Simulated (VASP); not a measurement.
# In2AsN (distorted ordered alloy on wurtzite lattice), PBE single-point calculation: the unnamed code's output and VASP's

```yaml
crystal:
  lattice:
    - [3.95720, -0.00980, 0.07240]
    - [-1.98700, 3.41550, -0.07230]
    - [0.12240, -0.07050, 6.62790]
  atoms:
    - { symbol: N, position: [0.69910, 0.36080, 0.01170] }
    - { symbol: As, position: [0.31770, 0.64870, 0.50880] }
    - { symbol: In, position: [0.66110, 0.29600, 0.64700] }
    - { symbol: In, position: [0.34190, 0.63550, 0.08680] }
```

The unnamed code printed

```
SCF 1 converged in 7 iterations: F = -16434.592459 eV  dr2 = 4.82e-9
  greatest PAW one-centre occupation: 0.999 electrons in one spin orbital (limit 2), on the As atom at site 1 (counted from 0), in its partial waves of l = 2
SCF converged after 7 iterations
Free energy (F): -16434.592459 eV
Harris-Foulkes:  -16434.592459 eV  (|F-HF|=4.50e-9)
Internal energy: -16434.591477 eV  (E = F + TS)
E sigma→0 (E₀):  -16434.591968 eV
Entropy (-TS):   -0.000983 eV (-0.246 meV/atom)
Fermi energy:    8.378664 eV
--- Per-component energies (eV) ---
  E_band       = -339.052073
  E_kinetic    = 716.050149
  E_local      = -4732.514301  (includes V_loc(G=0)·N_el)
  E_nonlocal   = 110.947502
  E_hartree    = 2157.439511
  E_xc         = -568.403158
  E_vxc        = -352.361186  (∫ρ·V_xc dr)
  E_paw        = -10273.682400  (= ΣΔE_a)
  E_vpaw       = -396.052276  (= ΣTr[D̂ρ^β])
  E_aug_tail   = 0.000144  (compensation charges beyond the density's cutoff)
  E_ewald      = -3844.428925
  E_smearing   = -0.000983  (= −TS)
  E_closure    = 0.000000  (closes the sum)
  Σ components = -16434.592459   (vs F -16434.592459, Δ=0.00e0)
--- Forces (eV/Å), atoms counted from 1 ---
  atom   1  N      0.16814616    -0.75809134    -0.84456838
  atom   2  As     1.15371794    -1.03855860    -1.71331920
  atom   3  In    -1.04499155     1.20010801     2.47561007
  atom   4  In    -0.27687367     0.59654332     0.08227153
  max |Σ_I F_I| component: 5.98e-6 eV/Å
--- Stress (GPa, compression-positive) ---
        2.758554       3.012419      -2.819386
        3.012419       7.893183       1.688964
       -2.819387       1.688964      -2.675410
  P = ⅓ Tr σ = 2.6588 GPa (26.588 kbar)
--- Band table (eV; the first three rows and the last of 76) ---
  k-point 0: bands = ["-26.6940", "-26.6838", "-26.6789", "-26.6716", "-26.6679", "-6.6456", "-6.2891", "-6.2566", "-6.1048", "-6.0731", "-6.0453", "-5.9908", "-5.9703", "-5.9578", "-5.9043", "-4.9492", "-3.1925", "2.7802", "6.4284", "6.6400", "7.1306", "7.7707", "8.1858", "8.5901", "10.3739", "13.1564", "13.6980", "13.7562"]
  k-point 1: bands = ["-26.6940", "-26.6838", "-26.6789", "-26.6716", "-26.6679", "-6.6364", "-6.2991", "-6.2604", "-6.1181", "-6.0680", "-6.0448", "-5.9871", "-5.9679", "-5.9603", "-5.9060", "-4.8377", "-3.3885", "3.2360", "5.8783", "6.4667", "7.1594", "8.0889", "8.3424", "8.5693", "10.5520", "12.4554", "13.2010", "13.8041"]
  k-point 2: bands = ["-26.6940", "-26.6838", "-26.6789", "-26.6716", "-26.6679", "-6.6265", "-6.3112", "-6.2630", "-6.1278", "-6.0655", "-6.0441", "-5.9819", "-5.9684", "-5.9612", "-5.9079", "-4.6964", "-3.6087", "3.9742", "5.0106", "6.4893", "7.1958", "8.0735", "8.4869", "8.7673", "10.7641", "11.6285", "13.2186", "13.9040"]
  k-point 75: bands = ["-26.6937", "-26.6839", "-26.6782", "-26.6715", "-26.6669", "-6.6361", "-6.5077", "-6.1904", "-6.1092", "-6.0424", "-6.0131", "-5.9609", "-5.9592", "-5.9223", "-5.8637", "-3.9584", "-2.0186", "2.3844", "2.4949", "5.9717", "6.2877", "6.6071", "6.7976", "9.8213", "10.3439", "11.6415", "11.8434", "14.0515"]
```

Each program uses its own PAW datasets. VASP's cell holds 36 valence electrons and the unnamed code's 46. The unnamed code's stress includes a Pulay correction; VASP's doesn't.

**Question.** What does VASP give for the same cell and level of theory?

**Answer.** gap between bands v and c on the k mesh -0.11 eV (bands overlap: a metal); least direct gap on the k mesh 0.23 eV; pressure 2.8 GPa; largest force 2.94 eV/Å.

From OUTCAR

```
k-points           NKPTS =     76   k-points in BZ     NKDIM =     76   number of bands    NBANDS=     26

   NELECT =      36.0000    total number of electrons

   dimension x,y,z NGX =    30 NGY =   30 NGZ =   50
   dimension x,y,z NGXF=    60 NGYF=   60 NGZF=  100

  energy-cutoff  :      520.00
  volume of cell :       89.41
      direct lattice vectors                 reciprocal lattice vectors
     3.957200000 -0.009800000  0.072400000     0.253125333  0.147192289 -0.003108901
    -1.987000000  3.415500000 -0.072300000     0.000669363  0.293238075  0.003106769
     0.122400000 -0.070500000  6.627900000    -0.002757718  0.001590910  0.150945202

 k-points in reciprocal lattice and weights: KPOINTS created by Atomic Simulation Env
   0.00000000  0.00000000  0.00000000       0.007
   0.16666667 -0.00000000  0.00000000       0.014
   0.33333333 -0.00000000 -0.00000000       0.014
   0.50000000 -0.00000000 -0.00000000       0.007
  -0.00000000  0.16666667  0.00000000       0.014
   0.16666667  0.16666667 -0.00000000       0.014
   0.33333333  0.16666667 -0.00000000       0.014
   0.50000000  0.16666667  0.00000000       0.014
   ...

 E-fermi :   5.2742

 k-point     1 :       0.0000    0.0000    0.0000
  band No.  band energies     occupation
      1      -9.7469      2.00000
      2      -9.3940      2.00000
      3      -9.3630      2.00000
      4      -9.2137      2.00000
      5      -9.1780      2.00000
      6      -9.1491      2.00000
      7      -9.0960      2.00000
      8      -9.0744      2.00000
      9      -9.0661      2.00000
     10      -9.0059      2.00000
     11      -8.0502      2.00000
     12      -6.2915      2.00000
     13      -0.3243      2.00000
     14       3.3291      2.00000
     15       3.5351      2.00000
     16       4.0277      2.00000
     17       4.6701      2.00000
     18       5.0840      1.99985
     19       5.4911      0.00004
     20       7.2716      0.00000
     21      10.0393      0.00000
     22      10.5836      0.00000
     23      10.6420      0.00000
     24      11.6753      0.00000
     25      11.8103      0.00000
     26      12.8233      0.00000

 k-point     2 :       0.1667   -0.0000    0.0000
  band No.  band energies     occupation
      1      -9.7372      2.00000
      2      -9.4733      2.00000
      3      -9.3155      2.00000
      4      -9.1936      2.00000
      5      -9.1657      2.00000
      6      -9.1548      2.00000
      7      -9.1003      2.00000
      8      -9.0695      2.00000
      9      -9.0642      2.00000
     10      -9.0121      2.00000
     11      -7.8219      2.00000
     12      -6.0585      2.00000
     13      -0.1327      2.00000
     14       1.9252      2.00000
     15       3.0301      2.00000
     16       3.5664      2.00000
     17       4.5135      2.00000
     18       4.9051      2.00000
     19       5.3058      0.34176
     20       8.3317      0.00000
     21       9.8329      0.00000
     22      10.5066      0.00000
     23      11.1818      0.00000
     24      11.5542      0.00000
     25      11.7571      0.00000
     26      12.6905      0.00000

 k-point     3 :       0.3333   -0.0000   -0.0000
  band No.  band energies     occupation
      1      -9.7345      2.00000
      2      -9.5891      2.00000
      3      -9.2541      2.00000
      4      -9.1768      2.00000
      5      -9.1648      2.00000
      6      -9.1432      2.00000
      7      -9.0908      2.00000
      8      -9.0686      2.00000
      9      -9.0353      2.00000
     10      -9.0002      2.00000
     11      -7.3348      2.00000
     12      -5.4440      2.00000
     13      -0.2611      2.00000
     14       0.6777      2.00000
     15       1.4689      2.00000
     16       3.0316      2.00000
     17       3.8681      2.00000
     18       4.2291      2.00000
     19       6.4740      0.00000
     20       7.8382      0.00000
     21       9.2211      0.00000
     22       9.9115      0.00000
     23      11.4712      0.00000
     24      11.7257      0.00000
     25      12.5458      0.00000
     26      13.5042      0.00000

 ...

  Total        1.6228818      4.4503089     -1.4660779      1.6792260      0.9491936     -1.5744813
  in kB       29.0804180     79.7450821    -26.2706494     30.0900506     17.0085994    -28.2131295
  external PRESSURE =      27.5182836 kB  Pullay stress =       0.0000000 kB

 POSITION                                       TOTAL-FORCE (eV/Angst)
 -----------------------------------------------------------------------------------
      2.05100      1.22464      0.10208         0.172557     -0.766685     -0.846697
      0.03051      2.17665      3.34838         1.153336     -1.038325     -1.720472
      2.10715      0.95890      4.31471        -1.045598      1.199428      2.478030
      0.10085      2.16108      0.55411        -0.280295      0.605581      0.089138
 -----------------------------------------------------------------------------------
    total drift:                                0.000112      0.000049      0.001455

  FREE ENERGIE OF THE ION-ELECTRON SYSTEM (eV)
  ---------------------------------------------------
  free  energy   TOTEN  =       -16.9285877877 eV

  energy  without entropy=      -16.9275924484  energy(sigma->0) =      -16.92809012
```

The PBE single point behind this (4 atoms in its input) took 3.1 min of wall time on one MPI rank of Intel Xeon Platinum 8488C. Launch command: `mpirun -np 1 vasp_std`. The host was shared with other jobs.
